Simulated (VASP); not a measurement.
Output of a VASP run:

OSZICAR:
```
...
DAV:   4    -0.399113948612E+02    0.17818E-03   -0.83233E-04   968   0.284E-01    0.147E-01
DAV:   5    -0.399114388834E+02   -0.44022E-04   -0.53411E-04  1008   0.235E-01    0.441E-02
DAV:   6    -0.399114550148E+02   -0.16131E-04   -0.92596E-05   872   0.792E-02    0.459E-02
DAV:   7    -0.399114470302E+02    0.79846E-05   -0.28504E-05   664   0.751E-02
  13 F= -.39911447E+02 E0= -.39911447E+02  d E =-.265966E-01
       N       E                     dE             d eps       ncg     rms          rms(c)
DAV:   1    -0.398938882724E+02    0.17567E-01   -0.19570E+01   768   0.184E+01    0.129E+00
DAV:   2    -0.399218781632E+02   -0.27990E-01   -0.30534E-01   896   0.249E+00    0.497E-01
DAV:   3    -0.399211471298E+02    0.73103E-03   -0.77190E-03   904   0.625E-01    0.405E-01
DAV:   4    -0.399206612709E+02    0.48586E-03   -0.22085E-03  1008   0.726E-01    0.229E-01
DAV:   5    -0.399207210621E+02   -0.59791E-04   -0.13174E-03  1000   0.248E-01    0.526E-02
DAV:   6    -0.399207167300E+02    0.43321E-05   -0.15014E-04   952   0.878E-02    0.575E-02
DAV:   7    -0.399207088096E+02    0.79204E-05   -0.35848E-05   728   0.550E-02
  14 F= -.39920709E+02 E0= -.39920709E+02  d E =-.926178E-02
       N       E                     dE             d eps       ncg     rms          rms(c)
DAV:   1    -0.399203843129E+02    0.33242E-03   -0.54945E-01   768   0.307E+00    0.197E-01
DAV:   2    -0.399211174746E+02   -0.73316E-03   -0.79452E-03   880   0.379E-01    0.858E-02
DAV:   3    -0.399210987769E+02    0.18698E-04   -0.19330E-04   912   0.888E-02    0.696E-02
DAV:   4    -0.399210907233E+02    0.80537E-05   -0.54615E-05   808   0.102E-01
  15 F= -.39921091E+02 E0= -.39921091E+02  d E =-.964369E-02
       N       E                     dE             d eps       ncg     rms          rms(c)
DAV:   1    -0.399185312731E+02    0.25675E-02   -0.25929E+00   768   0.660E+00    0.550E-01
DAV:   2    -0.399241168545E+02   -0.55856E-02   -0.60986E-02   864   0.100E+00    0.213E-01
DAV:   3    -0.399239751587E+02    0.14170E-03   -0.12576E-03   928   0.234E-01    0.175E-01
DAV:   4    -0.399238794400E+02    0.95719E-04   -0.47632E-04  1016   0.247E-01    0.909E-02
DAV:   5    -0.399239038274E+02   -0.24387E-04   -0.22435E-04  1016   0.142E-01    0.188E-02
DAV:   6    -0.399239049995E+02   -0.11721E-05   -0.18308E-05   560   0.388E-02
  16 F= -.39923905E+02 E0= -.39923905E+02  d E =-.281428E-02
       N       E                     dE             d eps       ncg     rms          rms(c)
DAV:   1    -0.399239067595E+02   -0.29321E-05   -0.18744E-03   840   0.179E-01    0.255E-02
DAV:   2    -0.399239124314E+02   -0.56719E-05   -0.58442E-05   752   0.326E-02    0.429E-03
DAV:   3    -0.399239127874E+02   -0.35601E-06   -0.27036E-06   528   0.141E-02    0.347E-03
DAV:   4    -0.399239130205E+02   -0.23314E-06   -0.81045E-07   512   0.132E-02
  17 F= -.39923913E+02 E0= -.39923913E+02  d E =-.282230E-02
       N       E                     dE             d eps       ncg     rms          rms(c)
DAV:   1    -0.399241564687E+02   -0.24368E-03   -0.63363E-01   776   0.332E+00    0.193E-01
DAV:   2    -0.399247991633E+02   -0.64269E-03   -0.71511E-03   928   0.360E-01    0.798E-02
DAV:   3    -0.399247816924E+02    0.17471E-04   -0.18167E-04   936   0.131E-01    0.615E-02
DAV:   4    -0.399247781596E+02    0.35327E-05   -0.61539E-05   912   0.142E-01
  18 F= -.39924778E+02 E0= -.39924778E+02  d E =-.865139E-03
```

### OUTCAR
```
------------------------ aborting loop because EDIFF is reached ----------------------------------------
  FORCE on cell =-STRESS in cart. coord.  units (eV):
  Direction    XX          YY          ZZ          XY          YZ          ZX
  --------------------------------------------------------------------------------------
  Total       -0.1221492     -1.1349742     -0.2007607      0.0000000      0.0000000      0.0000000
  in kB       -0.3212139     -2.9846249     -0.5279373      0.0000000      0.0000000      0.0000000
  external PRESSURE =      -1.2779254 kB  Pullay stress =       0.0000000 kB
  volume of cell :      609.27
      direct lattice vectors                 reciprocal lattice vectors
     6.304274743  0.000000000  0.000000000     0.158622528  0.000000000  0.000000000
     0.000000000  3.848601840  0.000000000     0.000000000  0.259834621  0.000000000
     0.000000000  0.000000000 25.111271647     0.000000000  0.000000000  0.039822754
 POSITION                                       TOTAL-FORCE (eV/Angst)
 -----------------------------------------------------------------------------------
      0.27237      0.00000     15.93292         0.001468      0.000000     -0.017255
      3.03240      1.92430     15.44716         0.002523      0.000000      0.019634
      6.24091      1.92430     13.04898         0.004823      0.000000      0.000368
      3.08878      0.00000     12.06229         0.004823      0.000000     -0.000368
      6.18454      0.00000      9.66411         0.002523      0.000000     -0.019634
      3.42450      1.92430      9.17836         0.001468      0.000000      0.017255
      2.39694      0.00000     16.59008        -0.006025      0.000000      0.023105
      5.45514      1.92430     15.31832        -0.005526      0.000000     -0.000179
      2.30310      1.92430     13.14971         0.002737      0.000000     -0.002489
      5.45524      0.00000     11.96156         0.002737      0.000000      0.002489
      2.30300      0.00000      9.79295        -0.005526      0.000000      0.000179
      5.54908      1.92430      8.52119        -0.006025      0.000000     -0.023105
 -----------------------------------------------------------------------------------
    total drift:                               -0.034190     -0.000000     -0.000192
  FREE ENERGIE OF THE ION-ELECTRON SYSTEM (eV)
  ---------------------------------------------------
  free  energy   TOTEN  =       -39.9247781596 eV

  energy  without entropy=      -39.9247781596  energy(sigma->0) =      -39.92477816

 reached required accuracy - stopping structural energy minimisation
```
(Selected blocks of OUTCAR.)

**POSCAR**
```
ZnS(100) slab
1
    6.3042747432     0.0000000000     0.0000000000
    0.0000000000     3.8486018397     0.0000000000
    0.0000000000     0.0000000000    25.1112716472
Zn S
6 6
Direct
  0.0000000000   0.0000000000   0.6548500000
  0.5000000000   0.5000000000   0.6106070000
  0.0000000000   0.5000000000   0.5221210000
  0.5000000000   0.0000000000   0.4778790000
  1.0000000000   0.0000000000   0.3893930000
  0.5000000000   0.5000000000   0.3451500000
  0.3750000000   0.0000000000   0.6548500000
  0.8750000000   0.5000000000   0.6106070000
  0.3750000000   0.5000000000   0.5221210000
  0.8750000000   0.0000000000   0.4778790000
  0.3750000000   0.0000000000   0.3893930000
  0.8750000000   0.5000000000   0.3451500000
```

Reconstruct the remaining input files.

One answer among several that fit: the input of the run itself, PBE GGA, plane waves, VASP's PBE PAW potentials (set 64).

**INCAR**
```
! general
SYSTEM   =  ZnS(100) slab
PREC     =  Normal
ENCUT    =  400
LREAL    =  .FALSE.
LASPH    =  .TRUE.

! electronic loop
EDIFF    =  1E-5
NELM     =  100
NELMIN   =  4
ALGO     =  Normal
LMAXMIX  =  4

! smearing
ISMEAR   =  0
SIGMA    =  0.05

! functional
GGA      =  PE

! ions
IBRION   =  2
NSW      =  50
ISIF     =  2
EDIFFG   =  -0.03

! output
LWAVE    =  .TRUE.
LCHARG   =  .FALSE.

! other
LDIPOL   =  .TRUE.
IDIPOL   =  3
DIPOL    =  0.5 0.5 0.5
```

KPOINTS:
```
kpoints
0
G
3 5 1
0 0 0
```

POTCAR, in this order: Zn S (PBE.64 set). Program: vasp_std.

The cell is a thin slab with vacuum, built from ZnS (wurtzite, the high-temperature form): (100) face.
